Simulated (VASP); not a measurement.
VASP input:

KPOINTS:
```
Automatic mesh
0
Monkhorst-Pack
5 4 1
0 0 0
```

### POSCAR
```
MgI2
1
    2.1165000000    -3.6658850000     0.0000000000
    2.1165000000     3.6658850000     0.0000000000
    0.0000000000     0.0000000000     6.9972000000
Mg I
1 2
Direct
  0.0000000000   0.0000000000   0.0000000000
  0.3333330000   0.6666670000   0.2420000000
  0.6666670000   0.3333330000   0.7580000000
```

**INCAR**
```
SYSTEM = MgI2
PREC = Accurate
ENCUT = 400
EDIFF = 1E-6
NELM = 100
ALGO = Normal
LREAL = .FALSE.
LASPH = .TRUE.
ISMEAR = 0
SIGMA = 0.05
GGA = PE
LMAXMIX = 4
LWAVE = .FALSE.
LCHARG = .FALSE.
ISIF = 2
```

POTCAR, in this order: Mg I (PBE.64 set). Program: vasp_std.

Output of the run:

**standard output**
```
 POSCAR found type information on POSCAR MgI
 POSCAR found :  2 types and       3 ions
 Reading from existing POTCAR
 Reading from existing POTCAR
 LDA part: xc-table for (Slater+PW92), standard interpolation

 -----------------------------------------------------------------------------
|                                                                             |
|           W    W    AA    RRRRR   N    N  II  N    N   GGGG   !!!           |
|           W    W   A  A   R    R  NN   N  II  NN   N  G    G  !!!           |
|           W    W  A    A  R    R  N N  N  II  N N  N  G       !!!           |
|           W WW W  AAAAAA  RRRRR   N  N N  II  N  N N  G  GGG   !            |
|           WW  WW  A    A  R   R   N   NN  II  N   NN  G    G                |
|           W    W  A    A  R    R  N    N  II  N    N   GGGG   !!!           |
|                                                                             |
|     Your reciprocal lattice and k-lattice belong to different lattice       |
|     classes:                                                                |
|                                                                             |
|        The reciprocal lattice is hexagonal,                                 |
|        whereas your k-lattice is simple monoclinic.                         |
|                                                                             |
|     Results are often still useful ...                                      |
|                                                                             |
 -----------------------------------------------------------------------------

 POSCAR, INCAR and KPOINTS ok, starting setup
 WAVECAR not read
 entering main loop
       N       E                     dE             d eps       ncg     rms          rms(c)
DAV:   1     0.726806435959E+02    0.72681E+02   -0.50123E+03   240   0.833E+02
DAV:   2    -0.249267816980E+01   -0.75173E+02   -0.69809E+02   336   0.142E+02
DAV:   3    -0.784911181402E+01   -0.53564E+01   -0.53391E+01   308   0.450E+01
DAV:   4    -0.795331776647E+01   -0.10421E+00   -0.10419E+00   320   0.790E+00
DAV:   5    -0.795494711130E+01   -0.16293E-02   -0.16285E-02   316   0.907E-01    0.368E+00
DAV:   6    -0.780597534783E+01    0.14897E+00   -0.16324E-01   244   0.226E+00    0.259E+00
DAV:   7    -0.777596332238E+01    0.30012E-01   -0.14051E-01   272   0.212E+00    0.787E-01
DAV:   8    -0.777433690684E+01    0.16264E-02   -0.96006E-03   292   0.612E-01    0.248E-01
DAV:   9    -0.777447069750E+01   -0.13379E-03   -0.11609E-03   288   0.247E-01    0.931E-02
DAV:  10    -0.777445726277E+01    0.13435E-04   -0.33236E-05   296   0.480E-02    0.465E-02
DAV:  11    -0.777446212897E+01   -0.48662E-05   -0.17910E-05   264   0.319E-02    0.275E-02
DAV:  12    -0.777446285590E+01   -0.72693E-06   -0.14354E-06   228   0.906E-03
   1 F= -.77744629E+01 E0= -.77744629E+01  d E =-.725281E-13
```

File OUTCAR:
```
------------------------ aborting loop because EDIFF is reached ----------------------------------------
  FORCE on cell =-STRESS in cart. coord.  units (eV):
  Direction    XX          YY          ZZ          XY          YZ          ZX
  --------------------------------------------------------------------------------------
  Total       -0.3718113     -0.3718112     -0.8562628      0.0000000     -0.0000000      0.0000000
  in kB       -5.4863281     -5.4863265    -12.6347392      0.0000000     -0.0000000      0.0000000
  external PRESSURE =      -7.8691313 kB  Pullay stress =       0.0000000 kB
  volume of cell :      108.58
      direct lattice vectors                 reciprocal lattice vectors
     2.116500000 -3.665885000  0.000000000     0.236239074 -0.136392713  0.000000000
     2.116500000  3.665885000  0.000000000     0.236239074  0.136392713  0.000000000
     0.000000000  0.000000000  6.997200000     0.000000000  0.000000000  0.142914309
 POSITION                                       TOTAL-FORCE (eV/Angst)
 -----------------------------------------------------------------------------------
      0.00000      0.00000      0.00000         0.000000      0.000000     -0.000000
      2.11650      1.22196      1.69332        -0.000000     -0.000000     -0.178539
      2.11650     -1.22196      5.30388        -0.000000      0.000000      0.178539
 -----------------------------------------------------------------------------------
    total drift:                               -0.000000     -0.000000      0.000000
  FREE ENERGIE OF THE ION-ELECTRON SYSTEM (eV)
  ---------------------------------------------------
  free  energy   TOTEN  =        -7.7744628559 eV

  energy  without entropy=       -7.7744628559  energy(sigma->0) =       -7.77446286
```
(Selected blocks of OUTCAR.)

**Question.** From input and log, find the fault in this run and mend it.

**Answer.** The cause: the mesh has unequal divisions along equivalent axes (5 and 4) and breaks the lattice's symmetry. It also has only one division along c, too few for this cell. The run ends without an error. Against the sound run, which mends both, the energy per atom (σ→0) falls by 0.023 eV/atom; the pressure drops by 0.36 GPa; the largest force drops by 0.040 eV/Å. To mend it, correct KPOINTS.
**KPOINTS**
```
Automatic mesh
0
Gamma
5 5 3
0 0 0
```
The mended run (PBE GGA, plane waves, VASP's PBE PAW potentials (set 64)) converges, and its OSZICAR ends with
```
   1 F= -.77058520E+01 E0= -.77058520E+01  d E =-.909084E-12
```

The compound is MgI2 in the 1T layered structure. The cell was not relaxed at this level.
